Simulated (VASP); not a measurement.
# Ta3Si3N: relaxation of cell and atoms with PBE

Ta3Si3N:

```
CELL_PARAMETERS angstrom
4.77924 0.00000 0.00000
0.00000 4.77924 0.00000
0.00000 0.00000 4.77924
ATOMIC_POSITIONS crystal
Ta 0.50000 0.00000 0.00000
Ta 0.00000 0.50000 0.00000
Ta 0.00000 0.00000 0.50000
Si 0.00000 0.50000 0.50000
Si 0.50000 0.00000 0.50000
Si 0.50000 0.50000 0.00000
N 0.00000 0.00000 0.00000
```

The cell was generated, and may not be a known phase.

```yaml
Program: VASP 6.6.1
Task: relaxation of cell and atoms
Functional: PBE
Potentials_or_basis: VASP PAW PBE potentials, release 64 (Ta_pv, Si, N)
Cutoff: 600 eV
k_mesh: 3 × 3 × 3
Occupations: gaussian, width 0.15 eV
Spin: no spin polarisation
Dipole_correction: no
Further_INCAR_settings: ALGO = Normal; EDIFF = 1e-07; IBRION = 2; EDIFFG = -0.08; NSW = 36; ISIF = 3
```

```yaml
Relaxed_volume: 16.96 Å³/atom
Relaxed_cell: a = 4.914 Å, b = 4.914 Å, c = 4.914 Å, α = 90.00°, β = 90.00°, γ = 90.00°
Space_group_after_relaxing_to_0.1_Å: Pm-3m (No. 221)
Energy_gained_by_relaxing: 56.2 meV/atom
Ionic_steps: 3
Pressure_after_relaxing: -0.3 GPa
Band_gap_on_the_k_mesh: zero (bands 25 and 26 overlap by 0.62 eV)
```

Step by step:
```tsv
step	energy change (eV)	largest force (eV/Å)	pressure (GPa)	volume (Å³)
1	0.0000	0.0000	14.59	109.16
2	0.3196	0.0000	-14.00	133.17
3	-0.3936	0.0000	-0.34	118.70
```

Final structure:
```xyz
7
Lattice="4.9145 0.0000 0.0000 0.0000 4.9145 0.0000 0.0000 0.0000 4.9145" Properties=species:S:1:pos:R:3 pbc="T T T"
Ta    2.4572    0.0000    0.0000
Ta    0.0000    2.4572    0.0000
Ta    0.0000    0.0000    2.4572
Si    0.0000    2.4572    2.4572
Si    2.4572    0.0000    2.4572
Si    2.4572    2.4572    0.0000
N     0.0000    0.0000    0.0000
```

Levels at points of the mesh, in eV from the Fermi level:
```tsv
k point	band 22	band 23	band 24	band 25	band 26	band 27	band 28	band 29
(0.00, 0.00, 0.00)	-1.74	-0.19	-0.19	-0.19	0.18	0.18	0.47	0.47
```

It took 66 s on 1 thread of Intel Xeon 8481C, on a shared host, peak memory 0.25 GiB.

Caveat: the k points lie up to 0.43 Å⁻¹ apart in the final cell, too coarse for converged energies and pressures of a metal; the highest band is partly filled, so the run has too few bands; spin-orbit coupling is left out, which moves the levels of the heavy elements.
